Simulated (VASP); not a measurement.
# Ba5Sr3O8 (P1) in VASP: single point with PBEsol

Aim: the single point of Ba5Sr3O8 with PBEsol.

Program: VASP 6.6.1. These are calculated values, not measurements. Logs are shortened: lines on timing, memory, paths and dates and some standing lists are left out, and cuts for length are marked.

### 1 The cell of the first run

The typed cell holds 64 atoms: a = 10.715 Å, b = 10.715 Å, c = 10.715 Å, α = 90.00°, β = 90.00°, γ = 90.00°.

### 2 Single point, PBEsol

Input file INCAR:

```
ALGO     = Normal         # electronic algorithm
EDIFF    = 1E-6           # SCF threshold, eV
ENCUT    = 600            # plane-wave cutoff, eV
GGA      = PS             # functional
GGA_COMPAT= False        
ISIF     = 2              # what is computed and relaxed
ISMEAR   = -1             # smearing method
ISYM     = 0            
LASPH    = True           # aspherical terms in the spheres
LCHARG   = False          # write CHGCAR
LREAL    = Auto         
LWAVE    = False          # write WAVECAR
NBANDS   = 294            # bands
NCORE    = 4            
NELM     = 120            # most SCF steps
PREC     = Accurate       # precision mode
SIGMA    = 0.05           # smearing width, eV
```

Input file KPOINTS:

```
Automatic mesh
0
Gamma
  1 1 1
  0.25 0.25 0.25
```

Input file POSCAR:

```
Ba5Sr3O8
1.0
   10.7148032389      0.0000000000      0.0000000000
    0.0000000000     10.7148032389      0.0000000000
    0.0000000000      0.0000000000     10.7148032389
O Ba Sr
32 20 12
Direct
    0.2590160000      0.0065930000      0.0063860000
    0.2580210000      0.9942880000      0.4940820000
    0.2597700000      0.4949680000      0.9954640000
    0.2530060000      0.5068280000      0.5079110000
    0.7349950000      0.0021400000      0.0014020000
    0.7360190000      0.9986880000      0.4990440000
    0.7392700000      0.4999300000      0.9993000000
    0.7461980000      0.5013540000      0.5020390000
    0.0129020000      0.2497320000      0.0025960000
    0.0041500000      0.2474540000      0.4970370000
    0.0037800000      0.7505670000      0.0088260000
    0.0105580000      0.7508460000      0.4940440000
    0.4944780000      0.2483720000      0.0053080000
    0.4979720000      0.2402780000      0.4914630000
    0.4978610000      0.7518710000      0.9958700000
    0.4929770000      0.7562340000      0.5047020000
    0.0076360000      0.9928980000      0.2501900000
    0.0001180000      0.9969130000      0.7511090000
    0.9922150000      0.5060300000      0.2492980000
    0.9954870000      0.5027420000      0.7524700000
    0.4946530000      0.0037450000      0.2479470000
    0.4981830000      0.9928910000      0.7526080000
    0.5045030000      0.4956420000      0.2421660000
    0.4995080000      0.5060960000      0.7573290000
    0.2569340000      0.2462030000      0.2449680000
    0.2527790000      0.2608330000      0.7571270000
    0.2473190000      0.7533870000      0.2564320000
    0.2558580000      0.7433110000      0.7450590000
    0.7429230000      0.2592760000      0.2491940000
    0.7473600000      0.2641590000      0.7513590000
    0.7554860000      0.7421530000      0.2516540000
    0.7418790000      0.7409740000      0.7495420000
    0.0048280000      0.9999170000      0.0031460000
    0.0040960000      0.9970580000      0.4972480000
    0.0004240000      0.5004160000      0.0005200000
    0.0002150000      0.5024550000      0.5002310000
    0.4999320000      0.5015940000      0.5016820000
    0.2539430000      0.2489400000      0.4988570000
    0.2536440000      0.7499690000      0.0003840000
    0.7456940000      0.2527920000      0.0016650000
    0.7471320000      0.2514570000      0.4988920000
    0.7475320000      0.7479880000      0.0003510000
    0.7487410000      0.7488690000      0.5003140000
    0.2546380000      0.9983860000      0.7500590000
    0.2523500000      0.5000190000      0.2486260000
    0.7469630000      0.0002000000      0.2500020000
    0.7450240000      0.9980830000      0.7505290000
    0.0021930000      0.2504990000      0.2487070000
    0.0019560000      0.2533770000      0.7518230000
    0.0024590000      0.7470200000      0.7485010000
    0.4990230000      0.2513700000      0.7535530000
    0.4991070000      0.7512240000      0.2502880000
    0.4968680000      0.0015730000      0.0024640000
    0.4971020000      0.9981930000      0.4974260000
    0.4998850000      0.4988200000      0.9992780000
    0.2556430000      0.2506040000      0.0020040000
    0.2528960000      0.7510660000      0.4999730000
    0.2543590000      0.9999660000      0.2500880000
    0.2559010000      0.5018760000      0.7524000000
    0.7475180000      0.5005010000      0.2479970000
    0.7452370000      0.5021110000      0.7526660000
    0.0028490000      0.7494950000      0.2516890000
    0.4985650000      0.2486290000      0.2469460000
    0.4985130000      0.7483730000      0.7504720000
```

Potentials or basis: VASP PAW PBE potentials, release 64 (O, Ba_sv, Sr_sv).

Command:

```
> cat potpaw_PBE.64/O/POTCAR potpaw_PBE.64/Ba_sv/POTCAR potpaw_PBE.64/Sr_sv/POTCAR > POTCAR
> mpirun -np 4 vasp_std > vasp.out
```

OUTCAR:

```text
EDIFF = 1E-6
   ENCUT = 600
   GGA = PS
   ISIF = 2
   ISMEAR = -1
   ISYM = 0
   LASPH = True
   LREAL = Auto
   NELM = 120
   PREC = Accurate

 ion  position               nearest neighbor table
   1  0.259  0.007  0.006-  53 2.55  58 2.61  56 2.62  33 2.72  44 2.75  39 2.75
   2  0.258  0.994  0.494-  54 2.56  57 2.61  58 2.62  34 2.72  38 2.73  44 2.74
   3  0.260  0.495  0.995-  55 2.57  59 2.61  56 2.62  45 2.71  39 2.73  35 2.78
   4  0.253  0.507  0.508-  57 2.62  59 2.62  37 2.65  36 2.71  38 2.76  45 2.78
   5  0.735  0.002  0.001-  53 2.55  46 2.67  40 2.69  47 2.69  42 2.73  33 2.89
   6  0.736  0.999  0.499-  54 2.56  46 2.67  43 2.68  47 2.70  41 2.71  34 2.87
[... 76 lines left out ...]
  58  0.254  1.000  0.250-  21 2.58   1 2.61   2 2.62  25 2.64  27 2.64  17 2.64  54 3.71  53 3.71
                            63 3.73  52 3.74  33 3.76  34 3.77  38 3.77  56 3.78  57 3.78  39 3.79
  59  0.256  0.502  0.752-  26 2.58  28 2.59   3 2.61  24 2.61   4 2.62  20 2.79  64 3.71  55 3.72
                            51 3.74  37 3.75  39 3.76  50 3.78  56 3.79  57 3.80  49 3.81  35 3.82
  60  0.748  0.501  0.248-  29 2.59  31 2.59  23 2.61  19 2.62   7 2.67   8 2.72  40 3.74  42 3.75
                            55 3.76  52 3.78  41 3.79  35 3.79  43 3.79  63 3.79  37 3.80  62 3.82
  61  0.745  0.502  0.753-  30 2.55  32 2.56  24 2.63   7 2.64  20 2.68   8 2.69  55 3.73  64 3.74
                            42 3.74  37 3.76  51 3.77  40 3.78  43 3.78  50 3.81  35 3.81  41 3.82
  62  0.003  0.749  0.252-  12 2.60  11 2.60  17 2.61  19 2.61  27 2.62  31 2.65  34 3.74  36 3.75
                            57 3.78  33 3.78  45 3.78  35 3.79  58 3.80  39 3.80  43 3.81  60 3.82
  63  0.499  0.249  0.247-  25 2.59  13 2.59  29 2.62  14 2.62  21 2.62  23 2.65  56 3.70  53 3.72
                            40 3.73  58 3.73  38 3.76  46 3.76  45 3.77  55 3.77  41 3.79  60 3.79
  64  0.499  0.748  0.750-  24 2.60  28 2.60  32 2.61  22 2.62  15 2.63  16 2.64  59 3.71  61 3.74
                            44 3.74  39 3.75  37 3.75  57 3.76  47 3.76  55 3.78  42 3.78  43 3.79

IMPORTANT INFORMATION: All symmetrisations will be switched off!
NOSYMM: (Re-)initialisation of all symmetry stuff for point group C_1.

----------------------------------------------------------------------------------------

                                     Primitive cell

  volume of cell :    1230.1345

  direct lattice vectors                    reciprocal lattice vectors
    10.714803239  0.000000000  0.000000000     0.093328825  0.000000000  0.000000000
     0.000000000 10.714803239  0.000000000     0.000000000  0.093328825  0.000000000
     0.000000000  0.000000000 10.714803239     0.000000000  0.000000000  0.093328825

  length of vectors
    10.714803239 10.714803239 10.714803239     0.093328825  0.093328825  0.093328825

  position of ions in fractional coordinates (direct lattice)
     0.259016000  0.006593000  0.006386000
     0.258021000  0.994288000  0.494082000
     0.259770000  0.494968000  0.995464000
     0.253006000  0.506828000  0.507911000
     0.734995000  0.002140000  0.001402000
[... 193 lines left out ...]
   EFERMI_NEDOS =   21; number of points for ismear=-14 and -15
   IALGO  =     38    algorithm
   IMIX   =      4    mixing-type and parameters
     AMIX     =   0.40;   BMIX     =  1.00
     AMIX_MAG =   1.60;   BMIX_MAG =  1.00
  volume/ion in A,a.u.               =      19.22       129.71
  Fermi-wavevector in a.u.,A,eV,Ry     =   1.222308  2.309827 20.327602  1.494037
  Thomas-Fermi vector in A             =   2.357459
   LORBIT       =      0    0 simple, 1 ext, 2 COOP (PROOUT), +10 PAW based schemes
   GGA     = PS    functional components
   LHFCALC =     F    Hartree Fock is set to
   AEXX    =    0.0000 exact exchange contribution
   IVDW    =     0    specifies the selected vdW correction
   LEPSILON=     F    determine dielectric tensor
   LRPA    =     F    only Hartree local field effects (RPA)
 non-spin polarized calculation
  energy-cutoff  :      600.00
  volume of cell :     1230.13
 maximum number of plane-waves:     41041
 NGX is ok and might be reduce to    90
   NGX = 43   NGY = 43   NGZ = 43

 number of electron     511.9999997 magnetization

 Free energy of the ion-electron system (eV)
  ---------------------------------------------------
  ext. energy  EPLUGINS =         0.00000000
  ---------------------------------------------------
  free energy    TOTEN  =      -397.90185107 eV

  energy without entropy =     -397.90185107  energy(sigma->0) =     -397.90185107

 E-fermi :   2.9659     XC(G=0): -10.0978

 val. band max:        1.7278126144   @ k =  -0.2500   0.2500   0.2500
 cond. band min:       4.4015055557   @ k =  -0.2500   0.2500   0.2500
 fundamental gap:      2.6736929413
 Fermi energy:         2.9658636831

 k-point     1 :       0.2500    0.2500    0.2500
  band No.  band energies     occupation
      1     -30.9204      2.00000
      2     -30.9158      2.00000
      3     -30.9053      2.00000
      4     -30.8868      2.00000
      5     -30.8498      2.00000
      6     -30.8401      2.00000
[... 1073 lines left out ...]
    267       5.8235      0.00000
    268       5.8454      0.00000
 [bands above 268 left out]

------------------------ aborting loop because EDIFF is reached ----------------------------------------

  FORCE on cell =-STRESS in cart. coord.  units (eV):
  Direction    XX          YY          ZZ          XY          YZ          ZX
  --------------------------------------------------------------------------------------
  -------------------------------------------------------------------------------------
  Total       12.1912775     12.0033868     12.3659475     -0.5160070      0.7615102     -0.2947664
  in kB       15.8784168     15.6337003     16.1059141     -0.6720686      0.9918219     -0.3839158
  external PRESSURE =      15.8726771 kB  Pullay stress =       0.0000000 kB

 VOLUME and BASIS-vectors are now :
 -----------------------------------------------------------------------------
  energy-cutoff  :      600.00
  volume of cell :     1230.13
      direct lattice vectors                 reciprocal lattice vectors
    10.714803239  0.000000000  0.000000000     0.093328825  0.000000000  0.000000000
     0.000000000 10.714803239  0.000000000     0.000000000  0.093328825  0.000000000
     0.000000000  0.000000000 10.714803239     0.000000000  0.000000000  0.093328825

 POSITION                                       TOTAL-FORCE (eV/Angst)
 -----------------------------------------------------------------------------------
      2.77531      0.07064      0.06842         0.044813      0.048674      0.050121
      2.76464     10.65360      5.29399         0.048306     -0.050887     -0.047327
      2.78338      5.30348     10.66620         0.033659     -0.049203     -0.062438
      2.71091      5.43056      5.44217        -0.046200      0.043900      0.054051
      7.87533      0.02293      0.01502        -0.038946     -0.010269     -0.010972
      7.88630     10.70075      5.34716        -0.041101      0.024567      0.015430
[... 56 lines left out ...]
      5.34203      2.66401      2.64598        -0.002683     -0.004240     -0.002546
      5.34147      8.01867      8.04116        -0.006546      0.006254      0.008788
 -----------------------------------------------------------------------------------
    total drift:                               -0.011670     -0.005696     -0.005438

  FREE ENERGIE OF THE ION-ELECTRON SYSTEM (eV)
  ---------------------------------------------------
  free  energy   TOTEN  =      -397.9018510728 eV

  energy  without entropy=     -397.9018510727  energy(sigma->0) =     -397.90185107
```

Wall time 19 min (4 MPI ranks of Intel Xeon Platinum 8259CL at 2.50GHz (Skylake/Cascade Lake), shared host); peak memory 0.65 GiB.

What came out:

| Property | Result |
| --- | --- |
| Free energy | -397.9019 eV |
| Pressure | 1.6 GPa |
| Largest force | 0.118 eV/Å |
| Band gap on the k mesh | 2.67 eV |

Forces in eV/Å, atoms in the order of the input:
```
O    0.045  0.049  0.050
O    0.048 -0.051 -0.047
O    0.034 -0.049 -0.062
O   -0.046  0.044  0.054
O   -0.039 -0.010 -0.011
O   -0.041  0.025  0.015
O   -0.036  0.006  0.006
O    0.040 -0.021 -0.003
O    0.043 -0.003 -0.029
O   -0.026  0.007  0.031
O   -0.024 -0.005  0.042
O    0.035 -0.012 -0.056
O   -0.054  0.001  0.063
O    0.048 -0.044 -0.040
O    0.055  0.000 -0.063
O   -0.039  0.054  0.061
O    0.033 -0.048  0.001
O   -0.026  0.028 -0.001
O   -0.052  0.052  0.015
O   -0.013 -0.039 -0.018
O   -0.059  0.068 -0.001
O    0.022 -0.046  0.000
O    0.065 -0.063 -0.041
O   -0.002  0.049  0.047
O    0.050 -0.069 -0.058
O   -0.033  0.039  0.043
O   -0.073  0.074  0.056
O    0.057 -0.046 -0.060
O   -0.033  0.047  0.010
O    0.039  0.042 -0.012
O    0.061 -0.047 -0.009
O   -0.039 -0.044  0.006
Ba  -0.026  0.006 -0.023
Ba  -0.016  0.012  0.021
Ba  -0.008 -0.002 -0.002
Ba  -0.001 -0.025  0.004
Ba  -0.001 -0.009 -0.007
Ba  -0.032  0.012  0.016
Ba  -0.028  0.002  0.000
Ba   0.034 -0.016 -0.016
Ba   0.025 -0.008  0.019
Ba   0.028  0.021 -0.003
Ba   0.022  0.011  0.006
Ba  -0.037  0.020  0.000
Ba  -0.017  0.000  0.012
Ba   0.030 -0.001  0.003
Ba   0.036  0.008 -0.006
Ba  -0.014 -0.004  0.018
Ba  -0.013 -0.020 -0.019
Ba  -0.008  0.026  0.013
Ba   0.006 -0.021 -0.025
Ba   0.007 -0.003 -0.007
Sr  -0.008 -0.001  0.005
Sr  -0.011 -0.007 -0.002
Sr  -0.002  0.003 -0.001
Sr   0.001  0.002 -0.002
Sr  -0.002 -0.010  0.000
Sr   0.001  0.001 -0.001
Sr   0.012  0.005  0.004
Sr  -0.005  0.007  0.001
Sr  -0.003  0.006 -0.001
Sr  -0.001 -0.005 -0.001
Sr  -0.003 -0.004 -0.003
Sr  -0.007  0.006  0.009
```

Caveat: the k points lie up to 0.59 Å⁻¹ apart; the PAW data sets were made with another functional, which shifts forces and pressure a little; spin-orbit coupling is left out, which moves the levels of the heavy elements; a shifted mesh leaves out Γ, where band edges can lie.
